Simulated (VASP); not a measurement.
# YCo2Si2 (Fddd) in VASP: notebook

YCo2Si2 is run at these levels: PBE, revPBE; tasks: single point.

Everything below comes from runs of VASP 6.6.1. Logs are shortened: lines on timing, memory, paths and dates and some standing lists are left out, and cuts for length are marked.

**1. The cell of the first run**

Symmetry: Fddd, No. 70, orthorhombic system. The conventional cell has a = 6.134 Å, b = 9.862 Å, c = 11.553 Å, α = 90.00°, β = 90.00°, γ = 90.00°. Within 3.0 Å of Co (site symmetry 2) lie 4 Si at 2.20 to 2.30 Å and 3 Co at 2.90 to 2.94 Å. Si (site symmetry 2) has 4 Co at 2.20 to 2.30 Å within 2.9 Å. Within 4.4 Å of Y (site symmetry 222) lie 10 Si at 3.17 to 3.54 Å and 10 Co at 3.23 to 4.30 Å and 4 Y at 4.10 Å.

**2. Single point, PBE**

Input file INCAR:

```
SYSTEM = YCo2Si2
ALGO = Normal
EDIFF = 1E-6
ENCUT = 600
GGA = PE
GGA_COMPAT = .False.
ISIF = 2
ISMEAR = -1
LASPH = .True.
LCHARG = .True.
LELF = .True.
LREAL = .False.
LVHAR = .True.
LWAVE = .False.
NBANDS = 48
NELM = 120
PREC = Accurate
SIGMA = 0.0169
```

Input file KPOINTS:

```
k-points
0
Gamma
  4 4 4
  0 0 0
```

Input file POSCAR:

```
YCo2Si2
1.0
    0.0000000000      4.9311130000      3.0668140000
    0.0000000000     -4.9311130000      3.0668140000
    5.7763410000      0.0000000000     -3.0668140000
Co Si Y
4 4 2
Direct
    0.7476300000      0.4976300000      0.9952600000
    0.0023700000      0.7523700000      0.5047400000
    0.2523700000      0.5023700000      0.0047400000
    0.9976300000      0.2476300000      0.4952600000
    0.6960000000      0.8040000000      0.2500000000
    0.0540000000      0.4460000000      0.2500000000
    0.3040000000      0.1960000000      0.7500000000
    0.9460000000      0.5540000000      0.7500000000
    0.3750000000      0.1250000000      0.2500000000
    0.6250000000      0.8750000000      0.7500000000
```

Potentials or basis: VASP PAW PBE potentials, release 64 (Co, Si, Y_sv).

Run with:

```
> cat potpaw_PBE.64/Co/POTCAR potpaw_PBE.64/Si/POTCAR potpaw_PBE.64/Y_sv/POTCAR > POTCAR
> mpirun -np 1 vasp_std > vasp.out
```

OUTCAR:

```text
SYSTEM = YCo2Si2
   EDIFF = 1E-6
   ENCUT = 600
   GGA = PE
   ISIF = 2
   ISMEAR = -1
   LASPH = .True.
   LREAL = .False.
   NELM = 120
   PREC = Accurate

 ion  position               nearest neighbor table
   1  0.748  0.498  0.995-   7 2.20   8 2.20   5 2.30   6 2.30   3 2.90   3 2.90   2 2.94  10 3.23
                            10 3.23   9 3.40   9 3.40
   2  0.002  0.752  0.505-   7 2.20   8 2.20   5 2.30   6 2.30   4 2.90   4 2.90   1 2.94  10 3.23
                            10 3.23   9 3.40   9 3.40
   3  0.252  0.502  0.005-   5 2.20   6 2.20   7 2.30   8 2.30   1 2.90   1 2.90   4 2.94   9 3.23
                             9 3.23  10 3.40  10 3.40
   4  0.998  0.248  0.495-   5 2.20   6 2.20   7 2.30   8 2.30   2 2.90   2 2.90   3 2.94   9 3.23
                             9 3.23  10 3.40  10 3.40
   5  0.696  0.804  0.250-   3 2.20   4 2.20   1 2.30   2 2.30   9 3.17  10 3.34  10 3.34   9 3.54
                             9 3.54
   6  0.054  0.446  0.250-   3 2.20   4 2.20   1 2.30   2 2.30   9 3.17  10 3.34  10 3.34   9 3.54
                             9 3.54
   7  0.304  0.196  0.750-   1 2.20   2 2.20   3 2.30   4 2.30  10 3.17   9 3.34   9 3.34  10 3.54
                            10 3.54
   8  0.946  0.554  0.750-   1 2.20   2 2.20   3 2.30   4 2.30  10 3.17   9 3.34   9 3.34  10 3.54
                            10 3.54
   9  0.375  0.125  0.250-   5 3.17   6 3.17   4 3.23   4 3.23   3 3.23   3 3.23   7 3.34   7 3.34
                             8 3.34   8 3.34   2 3.40   2 3.40   1 3.40   1 3.40   6 3.54   5 3.54
  10  0.625  0.875  0.750-   7 3.17   8 3.17   2 3.23   1 3.23   1 3.23   2 3.23   5 3.34   5 3.34
                             6 3.34   6 3.34   3 3.40   3 3.40   4 3.40   4 3.40   7 3.54   8 3.54

  LATTYP: Found a face centered orthorhombic cell.
 ALAT       =     6.1336280000
 B/A-ratio  =     1.6078943816
 C/A-ratio  =     1.8834989667

  Lattice vectors:

 A1 = (   5.7763410000,  -4.9311130000,   0.0000000000)
 A2 = (   5.7763410000,   0.0000000000,   3.0668140000)
 A3 = (   0.0000000000,  -4.9311130000,   3.0668140000)

Analysis of symmetry for initial positions (statically):
=====================================================================
 Subroutine PRICEL returns:
 Original cell was already a primitive cell.

 Routine SETGRP: Setting up the symmetry group for a
 face centered orthorhombic supercell.

 Subroutine GETGRP returns: Found  8 space group operations
 (whereof  2 operations were pure point group operations)
 out of a pool of  8 trial point group operations.

The static configuration has the point symmetry S_2 .
 The point group associated with its full space group is D_2h.

Analysis of symmetry for dynamics (positions and initial velocities):
=====================================================================
 Subroutine PRICEL returns:
 Original cell was already a primitive cell.

 Routine SETGRP: Setting up the symmetry group for a
 face centered orthorhombic supercell.

 Subroutine GETGRP returns: Found  8 space group operations
 (whereof  2 operations were pure point group operations)
 out of a pool of  8 trial point group operations.

The dynamic configuration has the point symmetry S_2 .
 The point group associated with its full space group is D_2h.

 Subroutine INISYM returns: Found  8 space group operations
 (whereof  2 operations are pure point group operations),
 and found     1 'primitive' translations

----------------------------------------------------------------------------------------

                                     Primitive cell

  volume of cell :     174.7090

  direct lattice vectors                    reciprocal lattice vectors
     0.000000000  4.931113000  3.066814000     0.086559987  0.101396987  0.163035645
     0.000000000 -4.931113000  3.066814000     0.086559987 -0.101396987  0.163035645
     5.776341000  0.000000000 -3.066814000     0.173119973  0.000000000  0.000000000

  length of vectors
     5.806997807  5.806997807  6.539989561     0.210605323  0.210605323  0.173119973

  position of ions in fractional coordinates (direct lattice)
     0.747630000  0.497630000  0.995260000
     0.002370000  0.752370000  0.504740000
     0.252370000  0.502370000  0.004740000
     0.997630000  0.247630000  0.495260000
     0.696000000  0.804000000  0.250000000
     0.054000000  0.446000000  0.250000000
     0.304000000  0.196000000  0.750000000
     0.946000000  0.554000000  0.750000000
     0.375000000  0.125000000  0.250000000
     0.625000000  0.875000000  0.750000000

  ion indices of the primitive-cell ions
   primitive index   ion index
                 1           1
                 2           2
                 3           3
                 4           4
                 5           5
                 6           6
                 7           7
                 8           8
                 9           9
                10          10

----------------------------------------------------------------------------------------

 KPOINTS: k-points

Automatic generation of k-mesh.
 Grid dimensions read from file:
 generate k-points for:    4    4    4

 Generating k-lattice:

  Cartesian coordinates                     Fractional coordinates (reciprocal lattice)
     0.021639997  0.025349247  0.040758911     0.250000000  0.000000000  0.000000000
     0.021639997 -0.025349247  0.040758911     0.000000000  0.250000000  0.000000000
     0.043279993  0.000000000  0.000000000     0.000000000  0.000000000  0.250000000

  Length of vectors
     0.052651331  0.052651331  0.043279993

  Shift w.r.t. Gamma in fractional coordinates (k-lattice)
     0.000000000  0.000000000  0.000000000

 Subroutine IBZKPT returns following result:
 ===========================================

 Found     18 irreducible k-points:

 Following reciprocal coordinates:
            Coordinates               Weight
  0.000000  0.000000  0.000000      1.000000
  0.250000  0.000000  0.000000      8.000000
  0.500000  0.000000  0.000000      4.000000
  0.250000  0.250000  0.000000      4.000000
  0.500000  0.250000 -0.000000      8.000000
 -0.250000  0.250000  0.000000      2.000000
[... 10 lines left out ...]
 -0.250000  0.250000  0.500000      2.000000
  0.500000  0.500000  0.500000      1.000000
   k-points           NKPTS =     18   k-points in BZ     NKDIM =     18   number of bands    NBANDS=     48
   number of dos      NEDOS =    301   number of ions     NIONS =     10
   total plane-waves  NPLWV = 124416
   dimension x,y,z NGX =    48 NGY =   48 NGZ =   54
   dimension x,y,z NGXF=    96 NGYF=   96 NGZF=  108
   ions per type =               4   4   2
   NGX,Y,Z   is equivalent  to a cutoff of  13.74, 13.74, 13.73 a.u.
   NGXF,Y,Z  is equivalent  to a cutoff of  27.48, 27.48, 27.45 a.u.
 SYSTEM =  YCo2Si2
   PREC   = accura    normal or accurate (medium, high low for compatibility)
   ISTART =      0    job   : 0-new  1-cont  2-samecut
   ICHARG =      2    charge: 1-file 2-atom 10-const
   ISPIN  =      1    spin polarized calculation?
   LNONCOLLINEAR =      F non collinear calculations
   LSORBIT =      F    spin-orbit coupling
   LASPH  =      T    aspherical Exc in radial PAW
   ENCUT  =  600.0 eV  44.10 Ry    6.64 a.u.  11.60 11.60 13.06*2*pi/ulx,y,z
   NELM   =    120;   NELMIN=  2; NELMDL= -5     # of ELM steps
   EDIFF  = 0.1E-05   stopping-criterion for ELM
   LREAL  =      F    real-space projection
   EDIFFG = 0.1E-04   stopping-criterion for IOM
   NSW    =      0    number of steps for IOM
   IBRION =     -1    ionic relax: 0-MD 1-quasi-New 2-CG
   NFREE  =      0    steps in history (QN), initial steepest desc. (CG)
   ISIF   =      2    stress and relaxation
   ISYM   =      2    0-nonsym 1-usesym 2-fastsym
   POTIM  = 0.5000    time-step for ionic-motion
   TEBEG  =    0.0;   TEEND  =   0.0 temperature during run
   PSTRESS=    0.0 pullay stress
   NELECT =      74.0000    total number of electrons
   NUPDOWN=      -1.0000    fix difference up-down
   EMIN   =  10.00;   EMAX   =-10.00  energy-range for DOS
   EFERMI =   0.00;   METHOD = LEGACY
   ISMEAR =    -1;   SIGMA  =   0.02  broadening in eV -4-tet -1-fermi 0-gaus
   EFERMI_NEDOS =   21; number of points for ismear=-14 and -15
   IALGO  =     38    algorithm
   IMIX   =      4    mixing-type and parameters
     AMIX     =   0.40;   BMIX     =  1.00
     AMIX_MAG =   1.60;   BMIX_MAG =  1.00
  volume/ion in A,a.u.               =      17.47       117.90
  Fermi-wavevector in a.u.,A,eV,Ry     =   1.229458  2.323339 20.566114  1.511567
  Thomas-Fermi vector in A             =   2.364344
   LORBIT       =      0    0 simple, 1 ext, 2 COOP (PROOUT), +10 PAW based schemes
   GGA     = PE    functional components
   LHFCALC =     F    Hartree Fock is set to
   AEXX    =    0.0000 exact exchange contribution
   IVDW    =     0    specifies the selected vdW correction
   LEPSILON=     F    determine dielectric tensor
   LRPA    =     F    only Hartree local field effects (RPA)
 non-spin polarized calculation
  energy-cutoff  :      600.00
  volume of cell :      174.71
 maximum number of plane-waves:      5850
 NGX is ok and might be reduce to    48
   NGX = 23   NGY = 23   NGZ = 27

 number of electron      74.0000002 magnetization

 Free energy of the ion-electron system (eV)
  ---------------------------------------------------
  ext. energy  EPLUGINS =         0.00000000
  ---------------------------------------------------
  free energy    TOTEN  =       -68.57897640 eV

  energy without entropy =      -68.56413615  energy(sigma->0) =      -68.57155628

 E-fermi :   6.5578     XC(G=0): -10.7896

 val. band max:        6.5398724113   @ k =   0.2500   0.0000   0.0000
 cond. band min:       6.5673670505   @ k =   0.5000   0.0000   0.0000
 fundamental gap:      0.0274946392
 Fermi energy:         6.5577945093

 k-point     1 :       0.0000    0.0000    0.0000
  band No.  band energies     occupation
      1     -36.5809      2.00000
      2     -36.5737      2.00000
      3     -16.6199      2.00000
      4     -16.5494      2.00000
      5     -16.4966      2.00000
      6     -16.4946      2.00000
[... 40 lines left out ...]
     47      10.0369      0.00000
     48      10.0675      0.00000
[... 865 lines left out ...]
     47       9.6866      0.00000
     48       9.6866      0.00000

------------------------ aborting loop because EDIFF is reached ----------------------------------------

  FORCE on cell =-STRESS in cart. coord.  units (eV):
  Direction    XX          YY          ZZ          XY          YZ          ZX
  --------------------------------------------------------------------------------------
  -------------------------------------------------------------------------------------
  Total       -6.4001230    -10.9708208    -10.7587909      0.0000000      0.0000000      0.0000000
  in kB      -58.6926468   -100.6084583    -98.6640274      0.0000000      0.0000000      0.0000000
  external PRESSURE =     -85.9883775 kB  Pullay stress =       0.0000000 kB

 VOLUME and BASIS-vectors are now :
 -----------------------------------------------------------------------------
  energy-cutoff  :      600.00
  volume of cell :      174.71
      direct lattice vectors                 reciprocal lattice vectors
     0.000000000  4.931113000  3.066814000     0.086559987  0.101396987  0.163035645
     0.000000000 -4.931113000  3.066814000     0.086559987 -0.101396987  0.163035645
     5.776341000  0.000000000 -3.066814000     0.173119973  0.000000000  0.000000000

 POSITION                                       TOTAL-FORCE (eV/Angst)
 -----------------------------------------------------------------------------------
      5.74896      1.23278      0.76670         0.812711      0.000000      0.000000
      2.91555     -3.69833      0.76670        -0.812711      0.000000     -0.000000
      0.02738     -1.23278      2.30011        -0.812711     -0.000000     -0.000000
      2.86079      3.69833      2.30011         0.812711     -0.000000      0.000000
      1.44409     -0.53256      3.83352         0.000000     -0.167902     -0.000000
      1.44409     -1.93300      0.76670        -0.000000      0.167902     -0.000000
      4.33226      0.53256     -0.76670        -0.000000      0.167902     -0.000000
      4.33226      1.93300      2.30011        -0.000000     -0.167902     -0.000000
      1.44409      1.23278      0.76670         0.000000      0.000000     -0.000000
      4.33226     -1.23278      2.30011         0.000000      0.000000     -0.000000
 -----------------------------------------------------------------------------------
    total drift:                               -0.000000     -0.000000      0.000000

  FREE ENERGIE OF THE ION-ELECTRON SYSTEM (eV)
  ---------------------------------------------------
  free  energy   TOTEN  =       -68.5789764011 eV

  energy  without entropy=      -68.5641361521  energy(sigma->0) =      -68.57155628
```

Wall time 10 min (1 thread of Intel Xeon 8259CL, shared host); peak memory 0.47 GiB.

Results:

* Free energy: -68.5790 eV
* Pressure: -8.6 GPa
* Largest force: 0.813 eV/Å
* Band gap on the k mesh: zero (bands 37 and 38 overlap by 0.58 eV)

Forces in eV/Å, atoms in the order of the input:
```
Co   0.813  0.000  0.000
Co  -0.813  0.000  0.000
Co  -0.813  0.000  0.000
Co   0.813  0.000  0.000
Si   0.000 -0.168  0.000
Si   0.000  0.168  0.000
Si   0.000  0.168  0.000
Si   0.000 -0.168  0.000
Y    0.000  0.000  0.000
Y    0.000  0.000  0.000
```

Caveat: the cell stands under tension. Spin polarisation is off, so any magnetic state and its effect on volume and gap are missing.

**3. Single point, PBE**

Input file INCAR:

```
PREC = Accurate
ENCUT = 600
EDIFF = 1E-6
ISMEAR = -1
SIGMA = 0.0169
LREAL = False
LASPH = True
NELM = 120
ALGO = Normal
ISIF = 2
LWAVE = False
LCHARG = False
GGA = PE
NBANDS = 48
GGA_COMPAT = False
```

Input file KPOINTS:

```
regular mesh
0
Gamma
  4 4 4
```

POSCAR is that of step 2.

Potentials or basis: VASP PAW PBE potentials, release 64 (Co, Si, Y_sv).

Run with:

```
> cat potpaw_PBE.64/Co/POTCAR potpaw_PBE.64/Si/POTCAR potpaw_PBE.64/Y_sv/POTCAR > POTCAR
> mpirun -np 1 vasp_std > vasp.out
```

It took 8.2 min on 1 thread of Intel Xeon 8259CL, shared host; peak memory 0.47 GiB.

The run converged. Its results:

```yaml
Free_energy: -68.5790 eV
Pressure: -8.6 GPa
Largest_force: 0.813 eV/Å
Band_gap_on_the_k_mesh: zero (bands 37 and 38 overlap by 0.58 eV)
```

Forces on the atoms (eV/Å):
```
Co   0.813  0.000  0.000
Co  -0.813  0.000  0.000
Co  -0.813  0.000  0.000
Co   0.813  0.000  0.000
Si   0.000 -0.168  0.000
Si   0.000  0.168  0.000
Si   0.000  0.168  0.000
Si   0.000 -0.168  0.000
Y    0.000  0.000  0.000
Y    0.000  0.000  0.000
```

Stress tensor (GPa, compression positive):
```
 -5.87   0.00   0.00
  0.00 -10.06   0.00
  0.00   0.00  -9.87
```

Levels at points of the mesh, in eV from the Fermi level:
```tsv
k point	band 33	band 34	band 35	band 36	band 37	band 38	band 39	band 40	band 41	band 42
(0.00, 0.00, 0.00)	-1.12	-1.05	-1.02	-0.49	-0.38	-0.17	-0.06	-0.02	0.35	2.14
(0.50, 0.00, 0.00)	-1.21	-0.77	-0.67	0.01	0.03	0.21	0.24	0.94	1.33	1.60
(0.50, 0.50, 0.00)	-1.12	-1.12	-0.71	-0.71	0.02	0.02	1.31	1.31	1.88	1.88
(0.00, 0.00, 0.50)	-1.11	-1.11	-0.91	-0.91	-0.17	-0.17	-0.04	-0.04	0.68	0.68
(0.50, 0.50, 0.50)	-1.27	-1.27	-0.16	-0.16	0.13	0.13	0.97	0.97	0.99	0.99
```

Caveat: the cell stands under tension.

(Continued in part 2 of 2.)

The gap in the log of VASP goes by the Fermi energy; the results here count the filled bands.